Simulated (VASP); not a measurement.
# HfTe2 in VASP: a series of runs, part 2 of 3

VASP 6.6.1. Earlier steps stand in the parts before.

## 3. Single point, r2SCAN

Input file POSCAR:

```
HfTe2
1.0
    4.0291920155      0.0000000000      0.0000000000
   -2.0145960078      3.4893826421      0.0000000000
    0.0000000000      0.0000000000     31.3519144792
Hf Te
1 2
Direct
    0.0000000000      0.0000000000      0.2870638093
    0.3333333333      0.6666666667      0.3420470742
    0.6666666667      0.3333333333      0.2320805445
```

Input file INCAR.step1:

```
SYSTEM = HfTe2
PREC = Accurate ; ENCUT = 520
ISMEAR = -1 ; SIGMA = 0.02
LREAL = .FALSE. ; LASPH = .TRUE.
NELM = 80 ; LDIPOL = .TRUE.
IDIPOL = 3 ; DIPOL = 0.5 0.5 0.287
NBANDS = 18 ; GGA = PE
ALGO = Normal ; EDIFF = 1E-4
LWAVE = .TRUE. ; LCHARG = .FALSE.
```

Input file INCAR.step2:

```
SYSTEM = HfTe2
PREC = Accurate ; ENCUT = 520
EDIFF = 1E-6 ; ISMEAR = -1
SIGMA = 0.02 ; LREAL = .FALSE.
LASPH = .TRUE. ; NELM = 80
ALGO = Normal ; ISIF = 2
LWAVE = .FALSE. ; LCHARG = .TRUE.
LDIPOL = .TRUE. ; IDIPOL = 3
DIPOL = 0.5 0.5 0.287 ; METAGGA = R2SCAN
LMIXTAU = .TRUE. ; LELF = .TRUE.
LVHAR = .TRUE. ; LVACPOTAV = .TRUE.
NBANDS = 18 ; ISTART = 1
```

Input file KPOINTS:

```
regular mesh
0
G
  6 6 1
  0 0 0
```

Potentials or basis: VASP PAW PBE potentials, release 64 (Hf_pv, Te).

On the command line:

```console
$ cat potpaw_PBE.64/Hf_pv/POTCAR potpaw_PBE.64/Te/POTCAR > POTCAR
$ cp INCAR.step1 INCAR
$ mpirun -np 1 vasp_std > vasp.out
$ cp INCAR.step2 INCAR
$ mpirun -np 1 vasp_std > vasp.out
```

OUTCAR:

```text
SYSTEM = HfTe2
   PREC = Accurate
   ENCUT = 520
   EDIFF = 1E-6
   ISMEAR = -1
   LREAL = .FALSE.
   LASPH = .TRUE.
   NELM = 80
   ISIF = 2
   METAGGA = R2SCAN
   ISTART = 1

 ion  position               nearest neighbor table
   1  0.000  0.000  0.287-   3 2.90   3 2.90   3 2.90   2 2.90   2 2.90   2 2.90
   2  0.333  0.667  0.342-   1 2.90   1 2.90   1 2.90
   3  0.667  0.333  0.232-   1 2.90   1 2.90   1 2.90

  LATTYP: Found a hexagonal cell.
 ALAT       =     4.0291920155
 C/A-ratio  =     7.7811914544

  Lattice vectors:

 A1 = (   4.0291920155,   0.0000000000,   0.0000000000)
 A2 = (  -2.0145960078,   3.4893826421,   0.0000000000)
 A3 = (   0.0000000000,   0.0000000000,  31.3519144792)

Analysis of symmetry for initial positions (statically):
=====================================================================
 Subroutine PRICEL returns:
 Original cell was already a primitive cell.

 Routine SETGRP: Setting up the symmetry group for a
 hexagonal supercell.

 Subroutine GETGRP returns: Found 12 space group operations
 (whereof  6 operations were pure point group operations)
 out of a pool of 24 trial point group operations.
[... 155 lines left out ...]

 val. band max:       -2.7550361787   @ k =   0.0000   0.0000   0.0000
 cond. band min:      -2.6213465869   @ k =   0.5000   0.0000   0.0000
 fundamental gap:      0.1336895918
 Fermi energy:        -2.6924081268

 k-point     1 :       0.0000    0.0000    0.0000
  band No.  band energies     occupation
      1     -35.9093      2.00000
      2     -35.9004      2.00000
      3     -35.9004      2.00000
      4     -15.2439      2.00000
      5     -14.1260      2.00000
      6      -7.3625      2.00000
[... 124 lines left out ...]
      5     -13.7209      2.00000
      6      -7.2572      2.00000
[... 10 lines left out ...]
     17       2.4106      0.00000
     18       4.1050      0.00000

------------------------ aborting loop because EDIFF is reached ----------------------------------------

  FORCE on cell =-STRESS in cart. coord.  units (eV):
  Direction    XX          YY          ZZ          XY          YZ          ZX
  --------------------------------------------------------------------------------------
  -------------------------------------------------------------------------------------
  Total       -0.1707937     -0.1707937     -0.1369295      0.0000000      0.0000000      0.0000000
  in kB       -0.6208002     -0.6208002     -0.4977107      0.0000000      0.0000000      0.0000000
  external PRESSURE =      -0.5797703 kB  Pullay stress =       0.0000000 kB

 VOLUME and BASIS-vectors are now :
 -----------------------------------------------------------------------------
  energy-cutoff  :      520.00
  volume of cell :      440.79
      direct lattice vectors                 reciprocal lattice vectors
     4.029192015  0.000000000  0.000000000     0.248188718  0.143291823  0.000000000
    -2.014596008  3.489382642  0.000000000     0.000000000  0.286583646  0.000000000
     0.000000000  0.000000000 31.351914479     0.000000000  0.000000000  0.031895979

 POSITION                                       TOTAL-FORCE (eV/Angst)
 -----------------------------------------------------------------------------------
      0.00000      0.00000      9.00000        -0.000000      0.000000      0.000000
     -0.00000      2.32626     10.72383         0.000000     -0.000000     -0.036784
      2.01460      1.16313      7.27617        -0.000000      0.000000      0.036784
 -----------------------------------------------------------------------------------
    total drift:                                0.000000     -0.000000      0.000042

  FREE ENERGIE OF THE ION-ELECTRON SYSTEM (eV)
  ---------------------------------------------------
  free  energy   TOTEN  =       -98.8595998544 eV

  energy  without entropy=      -98.8587881356  energy(sigma->0) =      -98.85919399

 vacuum level on the upper side and lower side of the slab         2.125         2.125
```

Run time: 16 min. Hardware: 1 thread of Intel Xeon Platinum 8375C at 2.90GHz (Ice Lake), shared host; peak memory 0.56 GiB.

Results:

```
Free energy                            : -98.8596 eV
Largest force                          : 0.037 eV/Å
Band gap on the k mesh                 : 0.13 eV, indirect (least direct gap 0.86 eV)
Ionisation potential of the upper face : 4.88 eV
```

Forces on the atoms (eV/Å):
```
Hf   0.000  0.000  0.000
Te   0.000  0.000 -0.037
Te   0.000  0.000  0.037
```

Caveat: the PAW data sets were made with another functional, which shifts forces and pressure a little; spin-orbit coupling is left out, which moves the levels of the heavy elements.

## 4. Single point, PBE

Input file INCAR:

```
  PREC = Accurate
  ENCUT = 520
  EDIFF = 1E-6
  ISMEAR = -1
  SIGMA = 0.02
  LREAL = F
  LASPH = T
  NELM = 60
  ALGO = Normal
  ISIF = 2
  LWAVE = F
  LCHARG = T
  LDIPOL = T
  IDIPOL = 3
  DIPOL = 0.5 0.5 0.287
  GGA = PE
  LELF = T
  LVHAR = T
  LVACPOTAV = T
  NBANDS = 18
```

Input file KPOINTS:

```
regular mesh
0
Gamma
  6 6 1
```

POSCAR is that of step 3.

Potentials or basis: VASP PAW PBE potentials, release 64 (Hf_pv, Te).

On the command line:

```console
$ cat potpaw_PBE.64/Hf_pv/POTCAR potpaw_PBE.64/Te/POTCAR > POTCAR
$ mpirun -np 1 vasp_std > vasp.out
```

OUTCAR:

```text
PREC = Accurate
   ENCUT = 520
   EDIFF = 1E-6
   ISMEAR = -1
   LREAL = F
   LASPH = T
   NELM = 60
   ISIF = 2
   GGA = PE

 ion  position               nearest neighbor table
   1  0.000  0.000  0.287-   3 2.90   3 2.90   3 2.90   2 2.90   2 2.90   2 2.90
   2  0.333  0.667  0.342-   1 2.90   1 2.90   1 2.90
   3  0.667  0.333  0.232-   1 2.90   1 2.90   1 2.90

  LATTYP: Found a hexagonal cell.
 ALAT       =     4.0291920155
 C/A-ratio  =     7.7811914544

  Lattice vectors:

 A1 = (   4.0291920155,   0.0000000000,   0.0000000000)
 A2 = (  -2.0145960078,   3.4893826421,   0.0000000000)
 A3 = (   0.0000000000,   0.0000000000,  31.3519144792)

Analysis of symmetry for initial positions (statically):
=====================================================================
 Subroutine PRICEL returns:
 Original cell was already a primitive cell.

 Routine SETGRP: Setting up the symmetry group for a
 hexagonal supercell.

 Subroutine GETGRP returns: Found 12 space group operations
 (whereof  6 operations were pure point group operations)
 out of a pool of 24 trial point group operations.

The static configuration has the point symmetry C_3v.
 The point group associated with its full space group is D_3d.

Analysis of symmetry for dynamics (positions and initial velocities):
=====================================================================
 Subroutine PRICEL returns:
 Original cell was already a primitive cell.

 Routine SETGRP: Setting up the symmetry group for a
 hexagonal supercell.

 Subroutine GETGRP returns: Found 12 space group operations
 (whereof  6 operations were pure point group operations)
 out of a pool of 24 trial point group operations.

The dynamic configuration has the point symmetry C_3v.
 The point group associated with its full space group is D_3d.

 Subroutine INISYM returns: Found 12 space group operations
[... 102 lines left out ...]
  volume/ion in A,a.u.               =     146.93       991.53
  Fermi-wavevector in a.u.,A,eV,Ry     =   0.602752  1.139037  4.943137  0.363310
  Thomas-Fermi vector in A             =   1.655478
   LORBIT       =      0    0 simple, 1 ext, 2 COOP (PROOUT), +10 PAW based schemes
   GGA     = PE    functional components
   LHFCALC =     F    Hartree Fock is set to
   AEXX    =    0.0000 exact exchange contribution
   IVDW    =     0    specifies the selected vdW correction
   LEPSILON=     F    determine dielectric tensor
   LRPA    =     F    only Hartree local field effects (RPA)
 non-spin polarized calculation
  energy-cutoff  :      520.00
  volume of cell :      440.79
 maximum number of plane-waves:     11943
 NGX is ok and might be reduce to    30
   NGX = 15   NGY = 15   NGZ =117

 dipolmoment           0.000000      0.000000     -0.000018 electrons x Angstroem

 number of electron      22.0000001 magnetization

 dipolmoment           0.000000      0.000000      0.000005 electrons x Angstroem

 Free energy of the ion-electron system (eV)
  ---------------------------------------------------
  ext. energy  EPLUGINS =         0.00000000
  ---------------------------------------------------
  free energy    TOTEN  =       -18.63001723 eV

  energy without entropy =      -18.62744980  energy(sigma->0) =      -18.62873351

 E-fermi :  -2.6031     XC(G=0):  -2.3507

 val. band max:       -2.6149278113   @ k =   0.5000   0.0000   0.0000
 cond. band min:      -2.5297775664   @ k =   0.0000   0.0000   0.0000
 fundamental gap:      0.0851502448
 Fermi energy:        -2.6030767472

 k-point     1 :       0.0000    0.0000    0.0000
  band No.  band energies     occupation
      1     -34.3826      2.00000
      2     -34.3826      2.00000
      3     -34.3795      2.00000
      4     -14.5996      2.00000
      5     -13.5522      2.00000
      6      -7.0364      2.00000
[... 124 lines left out ...]
      5     -13.1640      2.00000
      6      -6.9316      2.00000
[... 10 lines left out ...]
     17       2.1380      0.00000
     18       3.7569      0.00000

------------------------ aborting loop because EDIFF is reached ----------------------------------------

  FORCE on cell =-STRESS in cart. coord.  units (eV):
  Direction    XX          YY          ZZ          XY          YZ          ZX
  --------------------------------------------------------------------------------------
  -------------------------------------------------------------------------------------
  Total       -0.4929426     -0.4929426      0.7664048      0.0000000     -0.0000000      0.0000000
  in kB       -1.7917456     -1.7917456      2.7857246      0.0000000     -0.0000000      0.0000000
  external PRESSURE =      -0.2659222 kB  Pullay stress =       0.0000000 kB

 VOLUME and BASIS-vectors are now :
 -----------------------------------------------------------------------------
  energy-cutoff  :      520.00
  volume of cell :      440.79
      direct lattice vectors                 reciprocal lattice vectors
     4.029192015  0.000000000  0.000000000     0.248188718  0.143291823  0.000000000
    -2.014596008  3.489382642  0.000000000     0.000000000  0.286583646  0.000000000
     0.000000000  0.000000000 31.351914479     0.000000000  0.000000000  0.031895979

 POSITION                                       TOTAL-FORCE (eV/Angst)
 -----------------------------------------------------------------------------------
      0.00000      0.00000      9.00000         0.000000      0.000000     -0.000000
     -0.00000      2.32626     10.72383        -0.000000     -0.000000      0.223814
      2.01460      1.16313      7.27617        -0.000000      0.000000     -0.223814
 -----------------------------------------------------------------------------------
    total drift:                                0.000000     -0.000000      0.000011

  FREE ENERGIE OF THE ION-ELECTRON SYSTEM (eV)
  ---------------------------------------------------
  free  energy   TOTEN  =       -18.6300172297 eV

  energy  without entropy=      -18.6274497996  energy(sigma->0) =      -18.62873351

 vacuum level on the upper side and lower side of the slab         2.112         2.112
```

OSZICAR:

```text
N       E                     dE             d eps       ncg     rms          rms(c)
DAV:   1     0.941245034864E+02    0.94125E+02   -0.83563E+03   316   0.823E+02
DAV:   2    -0.969886995056E+01   -0.10382E+03   -0.99526E+02   342   0.141E+02
DAV:   3    -0.194863671260E+02   -0.97875E+01   -0.97531E+01   364   0.420E+01
[... 15 lines left out ...]
DAV:  19    -0.186300074594E+02   -0.18939E-04   -0.75960E-07   250   0.216E-03    0.693E-04
DAV:  20    -0.186300122584E+02   -0.47990E-05   -0.71984E-08   250   0.719E-04    0.946E-04
DAV:  21    -0.186300146348E+02   -0.23764E-05   -0.75662E-08   256   0.552E-04    0.320E-04
DAV:  22    -0.186300163426E+02   -0.17077E-05   -0.27984E-08   240   0.368E-04    0.289E-04
DAV:  23    -0.186300172297E+02   -0.88708E-06   -0.13197E-08   240   0.264E-04
   1 F= -.18630017E+02 E0= -.18628734E+02  d E =-.256743E-02
```

Run time: 4.1 min. Hardware: 1 thread of Intel Xeon Platinum 8375C at 2.90GHz (Ice Lake), shared host; peak memory 0.5 GiB.

Results:

* Free energy: -18.6300 eV
* Largest force: 0.224 eV/Å
* Band gap on the k mesh: none (metal or under the smearing width)
* Work function of the upper face: 4.72 eV
* Work function of the lower face: 4.72 eV

Forces in eV/Å, atoms in the order of the input:
```
Hf   0.000  0.000  0.000
Te   0.000  0.000  0.224
Te   0.000  0.000 -0.224
```

Spin-orbit coupling is left out, which matters for the levels of Hf, Te.

(Part 2 of 3 ends here.)
